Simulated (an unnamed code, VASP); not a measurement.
# Cross-check of SnSe (zincblende type (invented)) between VASP and the unnamed code

Aim: how closely do two programs agree when they are given the same cell, functional and k mesh? The cell is generated by rule, not measured, and may not be a known phase. Of the first pair: The two relaxations start from unlike cells of this crystal (the structure described is the unnamed code's start), so only their ends are compared.

Main program and level: unnamed code; plane waves, with VASP 6.6.1 beside it; PBE.

## 1. Starting point

The structure is cubic, space group F-43m (No. 216). Conventional cell: a = 6.051 Å, b = 6.051 Å, c = 6.051 Å, α = 90.00°, β = 90.00°, γ = 90.00°. Nearest to Sn lie 4 Se at 2.62 Å. Nearest to Se lie 4 Sn at 2.62 Å. Farther neighbours and most contacts between anions are not listed.

## 2. The unnamed code: relaxation of cell and atoms, PBE, pair 1

The unnamed code runs on its default PAW (the set named soft_2) files.

The relaxed volume is the usual yardstick between codes: in a stiff, nearly cubic crystal its relative difference is about their pressure difference at one cell divided by the bulk modulus.

Input file input.yaml:

```yaml
crystal:
  lattice:
    - [0.0, 3.02532, 3.02532]
    - [3.02532, 0.0, 3.02532]
    - [3.02532, 3.02532, 0.0]
  atoms:
    - { symbol: Sn, position: [0.0, 0.0, 0.0] }
    - { symbol: Se, position: [0.75, 0.75, 0.75] }
kpoints:
  mp_grid: { grid: [6, 6, 6] }
hamiltonian:
  xc: pbe
scf:
  occupations: { method: gaussian, width: 0.1 }
output:
  forces: true
  stress: true
  eigenvalues: true
relax:
  adjacent_minimum: "off"
  f_tol: 0.05
  max_steps: 80
  cell: { stress_tol: 0.5 }
```

Started as:

```
dft run input.yaml --threads 2 --pin off --max-ram 5120MiB --backend cpu --events-out ev --progress --plain --runs-dir out
```

Numbers of over 12 decimals in the logs are rounded to 6 here.

Log:

```text
The last accepted step is kept in <dir> (removed where the run ends without a failure and the disk answers)
Engine: dft, x86_64-unknown-linux-gnu
Pseudopotentials: kind: paw
Pseudopotential: Sn, paw, valence charge 14, recommended cutoff 420 eV (normal), Sn.paw
Pseudopotential: Se, paw, valence charge 16, recommended cutoff 420 eV (normal), Se.paw
Functional definition: PBE
  parameter kappa = 0.804
  parameter beta = 0.066725
  exchange = pbe_x(kappa = kappa, mu = beta*pi^2/3)
  correlation = pbe_c(beta = beta)
Crystal: 2 atoms, lattice volume = 55.379 Å³
Basis set: ecut = 420 eV, 1067 PW (Γ), exchange–correlation on 60×60×60 points (8 copies of the dense FFT grid, shifted against one another)
Bands: 19, of which v1, the nominal top of the filled ones, is band 15 counted from 1 (14 counted from 0)
Symmetry: 24 space group operations
Space group: F-43m (ITA 216), of the structure as read, at distance tolerance 3.8e-5 Å
k-points: 16 of 216 (time reversal used)
Non-local potential: Sn, projectors of the file, l = 0: 2, l = 1: 2, l = 2: 2, l = 3: 2
Non-local potential: Se, projectors of the file, l = 0: 2, l = 1: 2, l = 2: 3, l = 3: 1
PAW form: soft (Blöchl's): semilocal exchange-correlation on the pseudo side does not see the compensation charge
PAW one-centre angular grid: Sn, 590 points (default); XC on 64 Gauss nodes
PAW one-centre angular grid: Se, 590 points (default); XC on 64 Gauss nodes
Initial density: superposition of atomic densities (neutral atoms: chi_scale 0, normalization atom), corrected by the library's trained network
Initial wavefunctions: pseudopotential atomic-orbital guess
Functional: x = pbe(κ = 0.804, μ = 0.219515), c = pbe(β = 0.066725)
SCF iter   1: F=—  HF=-11492.672945 eV  |F-HF|=—  |Δ(HF+E_count)|=         —  Δρ=1.67e-3  dr2=1.18e-3  ethr=1.77e-3  ⟨swp⟩=5.6  Hψ=1489  notcnv=0
preconditioner: auto → none  [insulator: Δε(μ)=0.236 eV  Ē_g=17.773 eV  σ=0.100 eV  W_gap=0.76  n_scr=14 (ndim 8)  ℏωp=22.3 eV  f_vac=0.078  D(μ)=0.61/eV (n_scr^D=0)  ε∞_Penn≈2.6]
SCF iter   2: F=—  HF=-11492.672307 eV  |F-HF|=—  |Δ(HF+E_count)|=   6.38e-4  Δρ=1.15e-3  dr2=3.19e-4  ethr=3.92e-6  ⟨swp⟩=2.0  Hψ=685  notcnv=0
SCF iter   3: F=—  HF=-11492.672363 eV  |F-HF|=—  |Δ(HF+E_count)|=   5.57e-5  Δρ=3.57e-4  dr2=3.54e-5  ethr=1.06e-6  ⟨swp⟩=2.0  Hψ=414  notcnv=0
SCF iter   4: F=—  HF=-11492.672395 eV  |F-HF|=—  |Δ(HF+E_count)|=   3.21e-5  Δρ=5.97e-5  dr2=1.95e-6  ethr=1.18e-7  ⟨swp⟩=2.1  Hψ=386  notcnv=0
SCF iter   5: F=—  HF=-11492.672394 eV  |F-HF|=—  |Δ(HF+E_count)|=   1.01e-6  Δρ=3.29e-5  dr2=4.66e-7  ethr=6.50e-9  ⟨swp⟩=2.0  Hψ=546  notcnv=0
SCF iter   6: F=-11492.672394 eV  HF=-11492.672394 eV  |F-HF|=1.79e-8  |Δ(HF+E_count)|=   8.15e-8  Δρ=5.61e-6  dr2=1.89e-8  ethr=3.33e-10  ⟨swp⟩=4.0  Hψ=1404  notcnv=0
SCF 1 converged in 6 iterations: F = -11492.672394 eV  dr2 = 1.89e-8
  greatest PAW one-centre occupation: 1.000 electrons in one spin orbital (limit 2), on the Se atom at site 1 (counted from 0), in its partial waves of l = 2
relax step   1: F+E_penalty+E_count = -11492.67239397 eV  Δ(F+E_penalty+E_count) = +0.000e0 eV  max|allowed force component| = 6.846e-16 eV/Å  Δτ_max = 0.0000 Å  P = +19.524 GPa  Ω = 55.379 Å³  (6 SCF iters, dr2 threshold 1.00e-7 eV, accepted)
[...]
relax step   4: F+E_penalty+E_count = -11493.68901983 eV  Δ(F+E_penalty+E_count) = -3.957e-2 eV  max|allowed force component| = 1.226e-16 eV/Å  Δτ_max = 0.0000 Å  P = +0.411 GPa  Ω = 76.588 Å³  energy of the carried Pulay correction = -4.132e-3 eV  (6 SCF iters, dr2 threshold 2.00e-7 eV, accepted)
[...]
relax step   5: F+E_penalty+E_count = -11493.69454814 eV  Δ(F+E_penalty+E_count) = -5.528e-3 eV  max|allowed force component| = 9.714e-17 eV/Å  Δτ_max = 0.0000 Å  P = +0.524 GPa  Ω = 76.588 Å³  stress off target by 5.24e-1 GPa  SCF on the basis re-selected at this cell (its energy is not comparable with the rows above)  (6 SCF iters)
[...]
relax step   6: F+E_penalty+E_count = -11493.69652194 eV  Δ(F+E_penalty+E_count) = -1.974e-3 eV  max|allowed force component| = 5.089e-17 eV/Å  Δτ_max = 0.0000 Å  P = +0.011 GPa  Ω = 77.860 Å³  energy of the carried Pulay correction = -1.251e-4 eV  (5 SCF iters, dr2 threshold 2.00e-7 eV, accepted)
[...]
relax step   7: F+E_penalty+E_count = -11493.69663662 eV  Δ(F+E_penalty+E_count) = -1.147e-4 eV  max|allowed force component| = 7.864e-17 eV/Å  Δτ_max = 0.0000 Å  P = +0.010 GPa  Ω = 77.860 Å³  stress off target by 1.02e-2 GPa  SCF on the basis re-selected at this cell (its energy is not comparable with the rows above)  (4 SCF iters)
basis re-selected at this cell: Δ(F+E_penalty+E_count) = -1.147e-4 eV, ΔP = -0.001 GPa vs the last step (what re-selecting the basis moved, of the pressure what is left beyond the Pulay correction that the steps carried, after the strain that the cell walked since its last selection, with what the two solves' SCF thresholds leave and, on support functions, any second-order correction that the steps lacked; it is no measure of the basis error at this ecutwfc). The dense FFT grid was sized anew with the basis: this SCF ran on 36×36×36 points, the steps before it on 32×32×32, so part of this shift can come from that change (see relax.cell in the input reference). [rest of the remark cut]
SCF converged after 4 iterations
Free energy (F): -11493.696637 eV
Harris-Foulkes:  -11493.696636 eV  (|F-HF|=1.49e-7)
Internal energy: -11493.695697 eV  (E = F + TS)
E sigma→0 (E₀):  -11493.696167 eV
Entropy (-TS):   -0.000940 eV (-0.470 meV/atom)
Fermi energy:    5.237746 eV
--- Per-component energies (eV) ---
  E_band       = -589.012260
  E_kinetic    = 301.983877
  E_local      = -4168.767708  (includes V_loc(G=0)·N_el)
  E_nonlocal   = -628.827650
  E_hartree    = 2114.650626
  E_xc         = -486.766809
  E_vxc        = -193.499237  (∫ρ·V_xc dr)
  E_paw        = -6043.146095  (= ΣΔE_a)
  E_vpaw       = -129.203467  (= ΣTr[D̂ρ^β])
  E_aug_tail   = -0.000564  (compensation charges beyond the density's cutoff)
  E_ewald      = -2582.821372
  E_smearing   = -0.000940  (= −TS)
  E_closure    = 0.000000  (closes the sum)
  Σ components = -11493.696637   (vs F -11493.696637, Δ=0.00e0)
--- Forces (eV/Å), atoms counted from 1 ---
  atom   1  Sn     0.00000000     0.00000000     0.00000000
  atom   2  Se     0.00000000    -0.00000000     0.00000000
  max |Σ_I F_I| component: 1.76e-16 eV/Å
--- Stress (GPa, compression-positive) ---
        0.010156      -0.000000       0.000000
       -0.000000       0.010156       0.000000
        0.000000       0.000000       0.010156
  P = ⅓ Tr σ = 0.0102 GPa (0.102 kbar)
--- Band table (eV; the first three rows and the last of 16) ---
  k-point 0: bands = [... 11 lower, -0.1099, 3.0297, 3.0297, 3.0297, 6.7392, 6.7392, 6.7392, 10.0588]
  k-point 1: bands = [... 11 lower, -0.6308, 2.8826, 2.8826, 3.2151, 6.8043, 6.9946, 6.9946, 10.9681]
  k-point 2: bands = [... 11 lower, -1.4779, 2.6352, 2.6352, 3.1942, 7.3719, 7.3719, 7.7036, 11.5140]
  k-point 15: bands = [... 11 lower, -2.1007, 1.6394, 1.7046, 5.1053, 6.1849, 8.2132, 9.2287, 10.6795]
--- Relaxed structure (5 steps of the walk, 5 accepted, 2 SCFs on fresh bases) ---
  F+E_penalty+E_count = -11493.69663662 eV   max|allowed force component| = 7.864e-17 eV/Å   (the final SCF, on the basis selected at the relaxed cell)
  cell:  # Å, volume = 77.8596 Å³
    - [0, 3.389175, 3.389175]
    - [3.389175, 0, 3.389175]
    - [3.389175, 3.389175, 0]
  atoms:
    - { symbol: Sn, position: [0, 0, 0] }
    - { symbol: Se, position: [0.750000, 0.750000, 0.75] }
```

It took 7.3 s on 2 threads of Intel Xeon 6975P-C (Granite Rapids), shared host.

The column dr2 measures how far the density is from self-consistency, as an energy; F and HF (Harris–Foulkes) agree once it is small.

## 3. VASP: relaxation of cell and atoms, PBE, pair 1

Its own start cell and the same functional, mesh and smearing now go to VASP, with its own data sets.

Lines of VASP's logs that name or quote its potential files are left out.

Input file INCAR:

```
SYSTEM = SnSe
PREC = Accurate
ENCUT = 500
EDIFF = 1E-07
NELM = 120
ISMEAR = 0
SIGMA = 0.1
LREAL = .FALSE.
ALGO = Normal
GGA = PE
NBANDS = 16
LORBIT = 11
LWAVE = .FALSE.
LCHARG = .FALSE.
ISIF = 3
IBRION = 2
NSW = 80
EDIFFG = -0.005
LASPH = .TRUE.
GGA_COMPAT = .FALSE.
NELMIN = 4
EFERMI = MIDGAP
KPAR = 2
```

Input file POSCAR:

```
SnSe
1.0
    0.0000000000      3.3886687179      3.3886687179
    3.3886687179      0.0000000000      3.3886687179
    3.3886687179      3.3886687179      0.0000000000
Sn Se
1 1
Direct
    0.0000000000      0.0000000000      0.0000000000
    0.7500000000      0.7500000000      0.7500000000
```

Input file KPOINTS:

```
Automatic mesh
0
Gamma
6 6 6
0 0 0
```

The projector-augmented-wave data sets are Sn_d and Se (PBE family, release 64).

Started as:

```
mpirun -np 2 vasp_std
```

Log:

```text
[banner, memory and clock lines left out]
running    2 mpi-ranks, on    1 nodes
 distrk:  each k-point on    1 cores,    2 groups
 distr:  one band on    1 cores,    1 groups

 POSCAR found type information on POSCAR SnSe
 POSCAR found :  2 types and       2 ions
 LDA part: xc-table for (Slater+PW92), standard interpolation
 POSCAR, INCAR and KPOINTS ok, starting setup
 FFT: planning ... GRIDC
 FFT: planning ... GRID_SOFT
 FFT: planning ... GRID
 WAVECAR not read
 entering main loop
       N       E                     dE             d eps       ncg     rms          rms(c)
DAV:   1     0.126096385570E+03    0.12610E+03   -0.96377E+03   512   0.131E+03
DAV:   2     0.398498340417E+01   -0.12211E+03   -0.11967E+03   560   0.317E+02
DAV:   3    -0.780966861849E+01   -0.11795E+02   -0.11746E+02   632   0.943E+01
DAV:   4    -0.809616805185E+01   -0.28650E+00   -0.28645E+00   600   0.167E+01
DAV:   5    -0.810647126290E+01   -0.10303E-01   -0.10303E-01   776   0.297E+00    0.327E+00
DAV:   6    -0.775327719425E+01    0.35319E+00   -0.10350E+00   712   0.488E+00    0.197E+00
DAV:   7    -0.775151652094E+01    0.17607E-02   -0.11310E-01   552   0.146E+00    0.103E+00
DAV:   8    -0.775435494690E+01   -0.28384E-02   -0.14416E-02   600   0.111E+00    0.127E-01
DAV:   9    -0.775444996232E+01   -0.95015E-04   -0.40736E-03   648   0.420E-01    0.914E-02
DAV:  10    -0.775489202519E+01   -0.44206E-03   -0.65438E-04   584   0.167E-01    0.261E-02
DAV:  11    -0.775499704175E+01   -0.10502E-03   -0.12375E-04   648   0.618E-02    0.760E-03
DAV:  12    -0.775500618861E+01   -0.91469E-05   -0.14638E-05   592   0.418E-02    0.277E-03
DAV:  13    -0.775500801897E+01   -0.18304E-05   -0.37303E-06   632   0.962E-03    0.283E-03
DAV:  14    -0.775500817688E+01   -0.15791E-06   -0.70550E-07   608   0.558E-03    0.402E-04
DAV:  15    -0.775500820060E+01   -0.23717E-07   -0.31880E-08   536   0.133E-03
   1 F= -.77550082E+01 E0= -.77545258E+01  d E =-.775501E+01
 curvature:   0.00 expect dE= 0.000E+00 dE for cont linesearch  0.000E+00
 trial: gam= 0.00000 g(F)=  0.189E-47 g(S)=  0.839E-05 ort = 0.000E+00 (trialstep = 0.100E+01)
 search vector abs. value=  0.840E-05
 bond charge predicted
       N       E                     dE             d eps       ncg     rms          rms(c)
DAV:   1    -0.775511875993E+01   -0.11058E-03   -0.22639E-03   648   0.678E-01    0.566E-02
DAV:   2    -0.775503374173E+01    0.85018E-04   -0.15357E-04   648   0.169E-01    0.240E-02
DAV:   3    -0.775501449021E+01    0.19252E-04   -0.54475E-05   680   0.103E-01    0.452E-03
DAV:   4    -0.775501256728E+01    0.19229E-05   -0.23608E-06   696   0.125E-02    0.151E-03
DAV:   5    -0.775501198615E+01    0.58113E-06   -0.84873E-08   448   0.247E-03    0.564E-04
DAV:   6    -0.775501183506E+01    0.15109E-06   -0.29107E-08   392   0.189E-03    0.225E-04
DAV:   7    -0.775501190847E+01   -0.73410E-07   -0.77653E-09   304   0.817E-04
   2 F= -.77550119E+01 E0= -.77545403E+01  d E =-.370787E-05
 trial-energy change:   -0.000004  1 .order   -0.000004   -0.000008    0.000000
 step:   0.9640(harm=  0.9640)  dis= 0.00000  next Energy=    -7.755012 (dE=-0.405E-05)
 reached required accuracy - stopping structural energy minimisation
```

Hardware: 2 MPI ranks of Intel Xeon Platinum 8488C (Sapphire Rapids), shared host.

From OUTCAR (step 3):

```text
ion  position               nearest neighbor table
   1  0.000  0.000  0.000-   2 2.93   2 2.93   2 2.93   2 2.93
   2  0.750  0.750  0.750-   1 2.93   1 2.93   1 2.93   1 2.93

  LATTYP: Found a face centered cubic cell.
 ALAT       =     6.7773374358

 Subroutine GETGRP returns: Found 24 space group operations
 (whereof 24 operations were pure point group operations)

The static configuration has the point symmetry T_d .

 Found     16 irreducible k-points:

   k-points           NKPTS =     16   k-points in BZ     NKDIM =     16   number of bands    NBANDS=     16

   dimension x,y,z NGX =    36 NGY =   36 NGZ =   36
   dimension x,y,z NGXF=    72 NGYF=   72 NGZF=   72

   ENCUT  =  500.0 eV  36.75 Ry    6.06 a.u.   8.74  8.74  8.74*2*pi/ulx,y,z

   NELECT =      20.0000    total number of electrons

 k-points in reciprocal lattice and weights: Automatic mesh
   0.00000000  0.00000000  0.00000000       0.005
   0.16666667  0.00000000  0.00000000       0.037
   0.33333333  0.00000000  0.00000000       0.037
   0.50000000  0.00000000  0.00000000       0.019
   0.16666667  0.16666667  0.00000000       0.028
   0.33333333  0.16666667  0.00000000       0.111
   0.50000000  0.16666667  0.00000000       0.111
  -0.33333333  0.16666667  0.00000000       0.111
  -0.16666667  0.16666667  0.00000000       0.056
[...]
-0.33333333  0.33333333  0.16666667       0.111
  -0.33333333  0.50000000  0.16666667       0.056

 average (electrostatic) potential at core
       1-104.6128       2 -55.4361

 E-fermi :   2.7878

 k-point     1 :       0.0000    0.0000    0.0000
  band No.  band energies     occupation
    ...
      6     -10.3395      2.00000
      7      -2.5597      2.00000
      8       0.5815      2.00000
      9       0.5815      2.00000
     10       0.5815      2.00000
     11       4.2876      0.00000
     12       4.2876      0.00000
     13       4.2876      0.00000
     14       7.6076      0.00000
     15      10.2430      0.00000
    ...

 k-point     2 :       0.1667    0.0000    0.0000
  band No.  band energies     occupation
    ...
      6     -10.2416      2.00000
      7      -3.0803      2.00000
      8       0.4343      2.00000
      9       0.4343      2.00000
     10       0.7663      2.00000
     11       4.3533      0.00000
     12       4.5431      0.00000
     13       4.5431      0.00000
     14       8.5164      0.00000
     15       9.6242      0.00000
    ...

 k-point     3 :       0.3333    0.0000    0.0000
  band No.  band energies     occupation
    ...
      6     -10.0252      2.00000
      7      -3.9273      2.00000
      8       0.1869      2.00000
      9       0.1869      2.00000
     10       0.7447      2.00000
     11       4.9204      0.00000
     12       4.9204      0.00000
     13       5.2533      0.00000
     14       9.0627      0.00000
     15       9.7596      0.00000
    ...

  Total       -0.0004020     -0.0004020     -0.0004020      0.0000000     -0.0000000      0.0000000
  in kB       -0.0082689     -0.0082689     -0.0082689      0.0000000     -0.0000000      0.0000000
  external PRESSURE =      -0.0082689 kB  Pullay stress =       0.0000000 kB

  energy-cutoff  :      500.00
  volume of cell :       77.89
      direct lattice vectors                 reciprocal lattice vectors
     0.000000000  3.389549115  3.389549115    -0.147512245  0.147512245  0.147512245
     3.389549115  0.000000000  3.389549115     0.147512245 -0.147512245  0.147512245
     3.389549115  3.389549115  0.000000000     0.147512245  0.147512245 -0.147512245

 POSITION                                       TOTAL-FORCE (eV/Angst)
 -----------------------------------------------------------------------------------
      3.38955      0.00000      3.38955         0.000000     -0.000000     -0.000000
      5.08432      5.08432      5.08432         0.000000      0.000000      0.000000
 -----------------------------------------------------------------------------------
    total drift:                                0.000000      0.000000      0.000000

  FREE ENERGIE OF THE ION-ELECTRON SYSTEM (eV)
  ---------------------------------------------------
  free  energy   TOTEN  =        -7.7550119085 eV

  energy  without entropy=       -7.7540686053  energy(sigma->0) =       -7.75454026

 reached required accuracy - stopping structural energy minimisation

 total charge
# of ion       s       p       d       tot
------------------------------------------
    1        1.411   0.657   9.966  12.034
    2        1.484   2.288   0.015   3.788
--------------------------------------------------
tot          2.895   2.945   9.982  15.822

[... 3 further parts left out ...]
```

CONTCAR:

```
SnSe
   1.00000000000000
     0.0000000000000000    3.3895491146915591    3.3895491146915591
     3.3895491146915591    0.0000000000000000    3.3895491146915591
     3.3895491146915591    3.3895491146915591    0.0000000000000000
  Sn              Se
     1     1
Direct
     0.0000000000000000    1.0000000000000000    0.0000000000000000
     0.7500000000000000    0.7500000000000000    0.7500000000000000
```

The run keeps the 24 symmetry operations of its start, so it cannot find a distortion of lower symmetry.

## 4. Differences

Known differences besides the potentials themselves: the data sets hold 30 valence electrons in the unnamed code (on its default PAW (the set named soft_2) files) and 20 in VASP; the cutoff is 420 eV in the unnamed code and 500 eV in VASP; the unnamed code adds a Pulay correction to the stress that steers its cell, VASP none. Total energies have different zeros and are not compared.

Both answers:

```
                                         quantity  unnamed  VASP  difference
                                      volume (Å³)   77.86  77.89     -0.03 %
edge a after relaxation, in the typed setting (Å)   4.793  4.793     -0.01 %
```

[end of part 1 of 2]

[Lines on the potential files, build, host, timing and source positions are cut from VASP's logs without a mark.]

[Logs are printed without paths, hosts, clocks, repeated set-up lines and the standing remarks that a program may print on its own settings, such as how far it seeks lower states.]

[Hosts, paths, dates, database ids (printed as entryN), source tags and the programs' standing remarks are cut or masked in the printed files.]

[VASP runs that did not converge can be left out without a line of their own.]
